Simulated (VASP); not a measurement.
The input files of a VASP run:

### POSCAR
```
NaBi
1.0
  3.4052000000   0.0000000000   0.0000000000
  0.0000000000   3.4052000000   0.0000000000
  0.0000000000   0.0000000000   4.8671400000
Na Bi
1 1
Cartesian
  1.7026000000   1.7026000000   2.4335700000
  0.0000000000   0.0000000000   0.0000000000
```

### INCAR
```
# general
SYSTEM =NaBi
PREC   =Accurate
ENCUT  =400   # plane-wave cut-off (eV)
LREAL  =.False.
LASPH  =.True.   # aspherical one-centre terms
ISYM   =0

# electronic loop
EDIFF  =1E-6
NELM   =100   # most electronic steps
ALGO   =Normal   # blocked Davidson
LMAXMIX=4   # l cut-off of mixed one-centre charges

# smearing
ISMEAR =1
SIGMA  =0.1   # width (eV)

# functional
GGA    =PE   # PBE

# ions
ISIF   =2   # forces and stress, cell fixed

# output
LWAVE  =.False.
LCHARG =.False.
```

File KPOINTS:
```
Automatic
0
Gamma
10 10 7
0 0 0
```

POTCAR, in this order: Na_pv Bi_d (PBE.64 set). Program: vasp_std.

**Question.** Translate this PBE calculation to the unnamed code.

**Answer.** One equivalent input (not run):
Unnamed-code input:
```yaml
crystal:
  lattice:
    - [3.4052000, 0.0000000, 0.0000000]
    - [0.0000000, 3.4052000, 0.0000000]
    - [0.0000000, 0.0000000, 4.8671400]
  symmetry: { detect: false }
  atoms:
    - { symbol: Na, position: [0.5000000, 0.5000000, 0.5000000] }
    - { symbol: Bi, position: [0.0000000, 0.0000000, 0.0000000] }
kpoints:
  mp_grid: { grid: [10, 10, 7] }
hamiltonian:
  xc: pbe
  pseudopotentials: { kind: paw }
scf:
  occupations: { method: methfessel_paxton, width: 0.1 }
  max_iter: 100
output: { forces: true, stress: true, eigenvalues: true }
```
The two are equivalent in intent, not identical: each code has its own PAW files, so the cut-off isn't converted (ENCUT is set for VASP's; basis.ecutwfc is left out, and the unnamed code then takes the one that its files recommend); the unnamed code stops its SCF on the density residual and VASP on the energy change (EDIFF).

The structure comes from a computed database's NaBi entry (P4/mmm); how it stands against other phases isn't given here. The cell was not relaxed at this level. The run is one of a series of settings (ISYM = 0 against the base run), some of them coarse on purpose.
